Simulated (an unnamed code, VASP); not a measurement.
**Cross-check of GeBr2 (1T-GeBr2, 2 layers, AB) between VASP and the unnamed code**

One calculation is typed for both programs; each brings its own data sets. How far apart do they land? Of the first pair: The structure shown is the start of the unnamed-code relaxation below; VASP solves that cell, so the two are compared at the walk's first step.

Method: plane waves, with VASP 6.6.1 beside it; PBE with D4, in the unnamed code.

## (1) The structure

The cell holds 6 atoms: 4 Br and 2 Ge. Cell: a = 3.289 Å, b = 3.289 Å, c = 48.606 Å, α = 90.0°, β = 90.0°, γ = 120.0°. Vacuum lies along c.

## (2) the unnamed code: relaxation, PBE with D4

The unnamed code runs on its default PAW (the set named soft_2) files.

The two programs are compared at the cell with which this relaxation starts, whose forces are those of its first step.

File input.yaml:

```yaml
crystal:
  lattice:
    - [3.28874, 0.0, 0.0]
    - [-1.64437, 2.8481323864, 0.0]
    - [0.0, 0.0, 48.6061819294]
  atoms:
    - { symbol: Br, position: [0.6666666667, 0.3333333333, 0.4094129432] }
    - { symbol: Ge, position: [0.0, 0.0, 0.4382476598] }
    - { symbol: Br, position: [0.3333333333, 0.6666666667, 0.4670823764] }
    - { symbol: Br, position: [0.0, 0.0, 0.5329176236] }
    - { symbol: Ge, position: [0.3333333333, 0.6666666667, 0.5617523402] }
    - { symbol: Br, position: [0.6666666667, 0.3333333333, 0.5905870568] }
  periodic: [true, true, false]
kpoints:
  mp_grid: { grid: [10, 10, 1] }
hamiltonian:
  xc: pbe
  dispersion: d4
scf:
  occupations: { method: fermi_dirac, width: 0.05 }
  convergence: { dr2_threshold: 1.0e-09 }
relax:
  f_tol: 0.015
  max_steps: 90
  cell: {}
output:
  write_potential: true
  write_density: true
  volumetric_format: npy
```

The run is started by

```
$ dft run input.yaml --threads 4 --pin off --max-ram 12288MiB --backend cpu --events-out ev --progress --plain --runs-dir out
```

Numbers of over 12 decimals in the logs are rounded to 6 here.

The program printed:

```text
Warning: relax.cell: scf.convergence.dr2_threshold = 1e-9 eV is looser than the 1.69648484464e-10 eV advised for a relaxation that steers and ends on the stress (1e-10 eV for each atom of the cell: 6, times the square of relax.cell.stress_2d_tol = 0.05 N/m over 18.8 Å (the atoms' height at the walk's start and 5 Å past either face), 2.659e-2 GPa, over a crystal's default 0.05). What an SCF threshold leaves in a stress goes as its square root, and in the free energy as the threshold itself, and one threshold admits the most on a small cell: [figures from the program's tests cut] Set scf.convergence.dr2_threshold to 1.69648484464e-10 eV or tighter. [rest of the remark cut]
Engine: dft, aarch64-unknown-linux-gnu
Pseudopotentials: kind: paw
Pseudopotential: Br, paw, valence charge 7, recommended cutoff 420 eV (normal), Br.paw
Pseudopotential: Ge, paw, valence charge 14, recommended cutoff 420 eV (normal), Ge.paw
Functional definition: PBE
  parameter kappa = 0.804
  parameter beta = 0.066725
  exchange = pbe_x(kappa = kappa, mu = beta*pi^2/3)
  correlation = pbe_c(beta = beta)
Crystal: 6 atoms, lattice volume = 455.283 Å³
Basis set: ecut = 420 eV, 9067 PW (Γ), exchange–correlation on 48×48×720 points (8 copies of the dense FFT grid, shifted against one another)
Bands: 34, of which v1, the nominal top of the filled ones, is band 28 counted from 1 (27 counted from 0)
Symmetry: 12 space group operations
Space group: P-3m1 (ITA 164), of the structure as read, at distance tolerance 7.7e-5 Å
k-points: 14 of 100
Non-local potential: Br, projectors of the file, l = 0: 2, l = 1: 2, l = 2: 2
Non-local potential: Ge, projectors of the file, l = 0: 2, l = 1: 2, l = 2: 3, l = 3: 1
PAW form: soft (Blöchl's): semilocal exchange-correlation on the pseudo side does not see the compensation charge
PAW one-centre angular grid: Br, 110 points (default); XC on 64 Gauss nodes
PAW one-centre angular grid: Ge, 590 points (default); XC on 64 Gauss nodes
Initial density: superposition of atomic densities (neutral atoms: chi_scale 0, normalization atom), corrected by the library's trained network
Initial wavefunctions: pseudopotential atomic-orbital guess
Functional: x = pbe(κ = 0.804, μ = 0.219515), c = pbe(β = 0.066725)
SCF iter   1: F=—  HF=-19718.937018 eV  |F-HF|=—  |Δ(HF+E_count)|=         —  Δρ=1.96e-3  dr2=3.17e-2  ethr=1.77e-3  ⟨swp⟩=18.2  Hψ=3938  notcnv=0
preconditioner: auto → Resta (q_TF=auto, 1.924 Å⁻¹)  ε∞=1.8  [insulator: Δε(μ)=0.951 eV  Ē_g=11.780 eV  σ=0.050 eV  W_gap=1.00  n_scr=28 (ndim 8)  ℏωp=10.3 eV  f_vac=0.740  D(μ)=0.00/eV (n_scr^D=0)  ε∞_Penn≈1.8  vacuum switching on, ρ_ref=1.0e-2 e/Å³]
SCF iter   2: F=—  HF=-19718.943218 eV  |F-HF|=—  |Δ(HF+E_count)|=   6.20e-3  Δρ=1.45e-3  dr2=5.42e-2  ethr=5.67e-5  ⟨swp⟩=4.1  Hψ=1332  notcnv=0  defer=11
SCF iter   3: F=—  HF=-19718.941927 eV  |F-HF|=—  |Δ(HF+E_count)|=   1.29e-3  Δρ=1.03e-3  dr2=3.31e-2  ethr=5.67e-5  ⟨swp⟩=4.0  Hψ=849  notcnv=0  defer=11
SCF iter   4: F=—  HF=-19718.940173 eV  |F-HF|=—  |Δ(HF+E_count)|=   1.75e-3  Δρ=4.60e-4  dr2=4.79e-3  ethr=5.67e-5  ⟨swp⟩=2.2  Hψ=557  notcnv=0  defer=11
SCF iter   5: F=—  HF=-19718.940112 eV  |F-HF|=—  |Δ(HF+E_count)|=   6.14e-5  Δρ=1.27e-4  dr2=2.59e-4  ethr=8.55e-6  ⟨swp⟩=2.8  Hψ=747  notcnv=0  defer=11
SCF iter   6: F=—  HF=-19718.940134 eV  |F-HF|=—  |Δ(HF+E_count)|=   2.25e-5  Δρ=4.83e-5  dr2=1.84e-5  ethr=4.63e-7  ⟨swp⟩=3.1  Hψ=1007  notcnv=0  defer=11
SCF iter   7: F=—  HF=-19718.940136 eV  |F-HF|=—  |Δ(HF+E_count)|=   2.03e-6  Δρ=3.04e-5  dr2=2.56e-6  ethr=3.28e-8  ⟨swp⟩=3.4  Hψ=972  notcnv=0  defer=11
SCF iter   8: F=—  HF=-19718.940053 eV  |F-HF|=—  |Δ(HF+E_count)|=   8.35e-5  Δρ=4.69e-6  dr2=3.28e-7  ethr=4.58e-9  ⟨swp⟩=2.8  Hψ=945  notcnv=0  defer=11
SCF iter   9: F=—  HF=-19718.940053 eV  |F-HF|=—  |Δ(HF+E_count)|=   5.42e-8  Δρ=2.33e-6  dr2=1.70e-8  ethr=5.85e-10  ⟨swp⟩=3.1  Hψ=974  notcnv=0  defer=11
SCF iter  10: F=-19718.940053 eV  HF=-19718.940053 eV  |F-HF|=8.55e-10  |Δ(HF+E_count)|=   7.80e-9  Δρ=4.16e-7  dr2=6.20e-10  ethr=1.79e-12  ⟨swp⟩=11.3  Hψ=4799  notcnv=0
SCF 1 converged in 10 iterations: F = -19718.940053 eV  dr2 = 6.20e-10
  greatest PAW one-centre occupation: 0.999 electrons in one spin orbital (limit 2), on the Ge atom at site 4 (counted from 0), in its partial waves of l = 2
[...]
SCF iter   4: F=—  HF=-19727.522738 eV  |F-HF|=—  |Δ(HF+E_count)|=   2.32e-3  Δρ=2.29e-5  dr2=6.33e-6  ethr=1.29e-8  ⟨swp⟩=2.1  Hψ=653  notcnv=0
SCF iter   5: F=—  HF=-19727.522897 eV  |F-HF|=—  |Δ(HF+E_count)|=   1.59e-4  Δρ=9.05e-6  dr2=3.35e-7  ethr=1.13e-8  ⟨swp⟩=1.5  Hψ=522  notcnv=0
SCF iter   6: F=—  HF=-19727.522976 eV  |F-HF|=—  |Δ(HF+E_count)|=   7.95e-5  Δρ=2.12e-6  dr2=8.00e-9  ethr=5.99e-10  ⟨swp⟩=2.4  Hψ=715  notcnv=0
SCF iter   7: F=—  HF=-19727.522983 eV  |F-HF|=—  |Δ(HF+E_count)|=   6.21e-6  Δρ=5.14e-7  dr2=3.44e-9  ethr=1.43e-11  ⟨swp⟩=3.4  Hψ=1002  notcnv=0
SCF iter   8: F=-19727.522983 eV  HF=-19727.522983 eV  |F-HF|=2.18e-8  |Δ(HF+E_count)|=   6.18e-7  Δρ=1.16e-7  dr2=3.21e-10  ethr=1.79e-12  ⟨swp⟩=9.5  Hψ=3738  notcnv=0
WARN: dispersion: an atom stands within reach of a switch of its C6 between two reference coordination numbers of its element: through that C6 alone, e_disp changes by 0.025 eV or more while the distances to its neighbours run over a stretch of 0.05 Å that contains this geometry (sites counted from 0 in the run's list of atoms or, in a supercell that it derives, in that cell's: here a list of 6) — site 1 (Ge): coordination number 3.568 (about 3.25 to 3.88 with every neighbour 0.05 Å farther or nearer), switch near 3.251 between the references 3.718 (weight 0.97) and 2.784 (weight 0.03), e_disp changing by some 0.03 eV; [rest of the remark cut]
SCF 13 converged in 8 iterations: F = -19727.522983 eV  dr2 = 3.21e-10
relax step  13: F+E_penalty+E_count = -19727.52298334 eV  Δ(F+E_penalty+E_count) = -8.455e-4 eV  max|allowed force component| = 8.428e-4 eV/Å  Δτ_max = 0.0000 Å  P = -0.028 N/m  Ω = 673.613 Å³  fix = [c, alpha, beta]  reactions: c -0.000 N/m  stress off target by 2.80e-2 N/m on what of the cell is left free  SCF on the basis re-selected at this cell (its energy is not comparable with the rows above)  (8 SCF iters)
basis re-selected at this cell: Δ(F+E_penalty+E_count) = -8.455e-4 eV, ΔP = -0.017 N/m vs the last step (what re-selecting the basis moved, of the pressure what is left beyond the Pulay correction that the steps carried, after the strain that the cell walked since its last selection, with what the two solves' SCF thresholds leave and, on support functions, any second-order correction that the steps lacked; it is no m [...]
WARN: The input density's exchange-correlation potential varies sharply where the density is thin. Do not read a vacuum level from v_tot or v_xc, or from such a field of the output density. On a cell that repeats whose density bears no net charge and no dipole along the vacuum's axis use v_es (v_loc + v_h of the components); under efield.dipole_correction with no amplitude use v_es + v_field, which holds any external [...]
SCF converged after 8 iterations
Free energy (F): -19727.522983 eV
Harris-Foulkes:  -19727.522983 eV  (|F-HF|=2.18e-8)
Internal energy: -19727.522983 eV  (E = F + TS)
E sigma→0 (E₀):  -19727.522983 eV
Fermi energy:    -5.209804 eV
--- Per-component energies (eV) ---
  E_band       = -1028.849795
  E_kinetic    = 746.902389
  E_local      = -174222.061158  (includes V_loc(G=0)·N_el)
  E_nonlocal   = 1104.298485
  E_hartree    = 86261.873383
  E_xc         = -1205.526511
  E_vxc        = -538.046326  (∫ρ·V_xc dr)
  E_paw        = -13011.062210  (= ΣΔE_a)
  E_vpaw       = -643.687669  (= ΣTr[D̂ρ^β])
  E_aug_tail   = 0.000604  (compensation charges beyond the density's cutoff)
  E_ewald      = 80599.439895
  E_disp       = -1.387861  (pairwise vdW)
  E_smearing   = -0.000000  (= −TS)
  E_closure    = 0.000000  (closes the sum)
  Σ components = -19727.522983   (vs F -19727.522983, Δ=0.00e0)
--- Forces (eV/Å), atoms counted from 1 ---
  atom   1  Br     0.00000000    -0.00000000     0.00041832
  atom   2  Ge     0.00000000     0.00000000     0.00084277
  atom   3  Br    -0.00000000     0.00000000    -0.00041309
  atom   4  Br    -0.00000000    -0.00000000     0.00041309
  atom   5  Ge     0.00000000     0.00000000    -0.00084277
  atom   6  Br     0.00000000     0.00000000    -0.00041832
  max |Σ_I F_I| component: 1.08e-19 eV/Å
--- 2D stress c σ (N/m, compression-positive) ---
       -0.027954       0.000000       0.000000
        0.000000      -0.027954       0.000000
        0.000000       0.000000      -0.000000
  P = ½ c Tr σ = -0.0280 N/m
--- Band table (eV; the first three rows and the last of 14) ---
  k-point 0: bands = [... 24 lower, -7.7031, -7.7031, -7.1965, -6.6250, -4.1368, -4.0143, -2.9215, -2.9215, ... 2 higher]
  k-point 1: bands = [... 24 lower, -7.6962, -7.6313, -6.7666, -6.4874, -3.7839, -3.6954, -3.0331, -2.9088, ... 2 higher]
  k-point 2: bands = [... 24 lower, -7.7208, -7.6336, -6.5301, -6.4998, -3.5403, -3.3012, -2.6739, -2.5868, ... 2 higher]
  k-point 13: bands = [... 24 lower, -8.1111, -7.9945, -6.6601, -6.5505, -2.6160, -2.4392, -2.3564, -2.2285, ... 2 higher]
--- Relaxed structure (11 steps of the walk, 11 accepted, 2 SCFs on fresh bases) ---
  F+E_penalty+E_count = -19727.52298334 eV   max|allowed force component| = 8.428e-4 eV/Å   (the final SCF, on the basis selected at the relaxed cell)
  cell:  # Å, volume = 673.6130 Å³
    - [4.000315, 0, 0]
    - [-2.000157, 3.464374, 0]
    - [0, 0, 48.6061819294]
  atoms:
    - { symbol: Br, position: [0.666667, 0.333333, 0.400426] }
    - { symbol: Ge, position: [-2.367585069396232e-18, 0, 0.433919] }
    - { symbol: Br, position: [0.333333, 0.666667, 0.467365] }
    - { symbol: Br, position: [-1.546258322998365e-19, 0, 0.532635] }
    - { symbol: Ge, position: [0.333333, 0.666667, 0.566081] }
    - { symbol: Br, position: [0.666667, 0.333333, 0.599574] }
```

Run time: 53 s. Hardware: 4 threads of Arm Neoverse V2, shared host; peak memory 1.2 GiB.

Reading the cycles: dr2 is the Hartree energy of the density residual (eV), the measure of convergence; HF is the Harris–Foulkes estimate of the energy, which meets the free energy F at convergence.

## (3) VASP: single point, PBE with D4, start cell, pair 1

The same cell, functional, mesh and smearing now go to VASP, with its own data sets.

Lines of VASP's logs that name or quote its potential files are left out.

File INCAR:

```
SYSTEM = GeBr2
PREC = Accurate
ENCUT = 410
EDIFF = 1E-06
NELM = 120
ISMEAR = -1
SIGMA = 0.05
LREAL = .FALSE.
ALGO = Normal
GGA = PE
IVDW = 13
NBANDS = 34
LORBIT = 11
LWAVE = .FALSE.
LCHARG = .FALSE.
ISIF = 2
LDIPOL = .TRUE.
IDIPOL = 3
DIPOL = 0.5 0.5 0.5
LVHAR = .TRUE.
LASPH = .TRUE.
GGA_COMPAT = .FALSE.
EFERMI = MIDGAP
NELMDL = -8
KPAR = 2
```

File POSCAR:

```
GeBr2
1.0
    3.2887400000      0.0000000000      0.0000000000
   -1.6443700000      2.8481320000      0.0000000000
    0.0000000000      0.0000000000     48.6061820000
Br Ge
4 2
Direct
    0.6666667838      0.3333333919      0.4094129323
    0.3333334505      0.6666667252      0.4670823662
    0.0000001171      0.0000000586      0.5329176132
    0.6666667838      0.3333333919      0.5905870471
    0.0000001171      0.0000000586      0.4382476492
    0.3333334505      0.6666667252      0.5617523302
```

File KPOINTS:

```
Automatic mesh
0
Gamma
10 10 1
0 0 0
```

PAW data sets: Br and Ge_d (PBE family, release 64).

The run is started by

```
$ mpirun -np 2 vasp_std
```

The program printed:

```text
[banner, memory and clock lines left out]
running    2 mpi-ranks, on    1 nodes
 distrk:  each k-point on    1 cores,    2 groups
 distr:  one band on    1 cores,    1 groups

 POSCAR found type information on POSCAR BrGe
 POSCAR found :  2 types and       6 ions
 LDA part: xc-table for (Slater+PW92), standard interpolation
 POSCAR, INCAR and KPOINTS ok, starting setup
 FFT: planning ... GRIDC
 FFT: planning ... GRID_SOFT
 FFT: planning ... GRID
 WAVECAR not read
 entering main loop
       N       E                     dE             d eps       ncg     rms          rms(c)
DAV:   1     0.548963462781E+03    0.54896E+03   -0.22240E+04  1086   0.154E+03
DAV:   2     0.813876439353E+02   -0.46758E+03   -0.45821E+03  1332   0.347E+02
DAV:   3    -0.525396935988E+01   -0.86642E+02   -0.85368E+02  1324   0.159E+02
DAV:   4    -0.967999457454E+01   -0.44260E+01   -0.43318E+01  1226   0.438E+01
DAV:   5    -0.983455933590E+01   -0.15456E+00   -0.15420E+00  1456   0.713E+00
DAV:   6    -0.983777815972E+01   -0.32188E-02   -0.32121E-02  1408   0.907E-01
DAV:   7    -0.983791696072E+01   -0.13880E-03   -0.13863E-03  1496   0.155E-01
DAV:   8    -0.983791970588E+01   -0.27452E-05   -0.27372E-05  1352   0.223E-02    0.224E+01
DAV:   9    -0.966733515351E+01    0.17058E+00   -0.28509E-01  1364   0.522E+00    0.130E+01
DAV:  10    -0.963694165049E+01    0.30394E-01   -0.29374E-01  1332   0.351E+00    0.702E-01
DAV:  11    -0.963375161332E+01    0.31900E-02   -0.29023E-02  1334   0.164E+00    0.293E-01
DAV:  12    -0.963357295321E+01    0.17866E-03   -0.20462E-03  1336   0.286E-01    0.102E-01
DAV:  13    -0.963355620550E+01    0.16748E-04   -0.29232E-04  1408   0.169E-01    0.213E-02
DAV:  14    -0.963355277710E+01    0.34284E-05   -0.46117E-05  1456   0.508E-02    0.149E-02
DAV:  15    -0.963356618193E+01   -0.13405E-04   -0.14612E-05  1104   0.187E-02    0.611E-03
DAV:  16    -0.963359633006E+01   -0.30148E-04   -0.44523E-06   992   0.124E-02    0.359E-03
DAV:  17    -0.963367944992E+01   -0.83120E-04   -0.12731E-05   910   0.973E-03    0.209E-03
DAV:  18    -0.963371000495E+01   -0.30555E-04   -0.29204E-06   896   0.678E-03    0.137E-03
DAV:  19    -0.963373727779E+01   -0.27273E-04   -0.37114E-06   838   0.433E-03    0.648E-04
DAV:  20    -0.963374471908E+01   -0.74413E-05   -0.25479E-07   848   0.234E-03    0.454E-04
DAV:  21    -0.963375585775E+01   -0.11139E-04   -0.69868E-07   782   0.172E-03    0.303E-04
DAV:  22    -0.963375771690E+01   -0.18591E-05   -0.42196E-08   770   0.971E-04    0.196E-04
DAV:  23    -0.963376050511E+01   -0.27882E-05   -0.15896E-07   750   0.680E-04    0.808E-05
DAV:  24    -0.963376103108E+01   -0.52597E-06   -0.10459E-08   730   0.566E-04
   1 F= -.11803449E+02 E0= -.11803446E+02  d E =-.580823E-05
```

Hardware: 2 MPI ranks of Intel Xeon Platinum 8259CL at 2.50GHz (Skylake/Cascade Lake), shared host.

(Part 1 of 2 ends here.)

[Lines on the potential files, build, host, timing and source positions are cut from VASP's logs without a mark.]

[Logs are printed without paths, hosts, clocks, repeated set-up lines and the standing remarks that a program may print on its own settings, such as how far it seeks lower states.]

[Hosts, paths, dates, database ids (printed as entryN), source tags and the programs' standing remarks are cut or masked in the printed files.]

[VASP runs that did not converge can be left out without a line of their own.]
